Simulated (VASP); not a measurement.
```yaml
crystal:
  lattice:
    - [0.00000, 2.62013, 2.74104]
    - [2.67553, 0.00000, 2.74104]
    - [2.67553, 2.62013, 0.00000]
  atoms:
    - { symbol: Cd, position: [0.00000, 0.00000, 0.00000] }
    - { symbol: F, position: [0.25000, 0.25000, 0.25000] }
    - { symbol: F, position: [0.73395, 0.76605, 0.76605] }
```

The base run (VASP): PBE GGA, plane waves, VASP's PBE PAW potentials (set 64). Run with PREC = Accurate, LREAL = .FALSE., LASPH = .TRUE., ADDGRID not set, 520 eV cut-off, 7×7×7 Γ-centred mesh, Gaussian smearing of 0.050 eV, potentials Cd F.

One setting is varied; ΔE counts from the base run. The base run took about 30 core-seconds. Costs are core time on shared hosts, one run each; read them as rough ratios.

Pressures at a finite cut-off, here 520 eV, hold a Pulay part, which wasn't tested here.

| setting | cost over the base run | electronic steps | ΔE (meV/atom) | pressure (GPa) |
|---|---|---|---|---|
| PREC = Low | within a factor of 2 | 14 | -2.4 | 8.80 |
| PREC = Normal | within a factor of 2 | 14 | 0.0 | 8.69 |
| LASPH = .FALSE. | within a factor of 2 | 14 | 0.0 | 8.69 |
| base run | reference | 14 | 0.0 | 8.69 |
| ADDGRID = .TRUE. | within a factor of 2 | 14 | 0.0 | 8.69 |
| PREC = Single | within a factor of 2 | 14 | -0.9 | 8.76 |
| LREAL = Auto | within a factor of 2 | 14 | -0.6 | 8.69 |

Left out are runs that failed, have no time on record or changed the cell.

The compound is CdF2 in the fluorite structure. The cell was not relaxed at this level, it is distorted from the ideal structure.
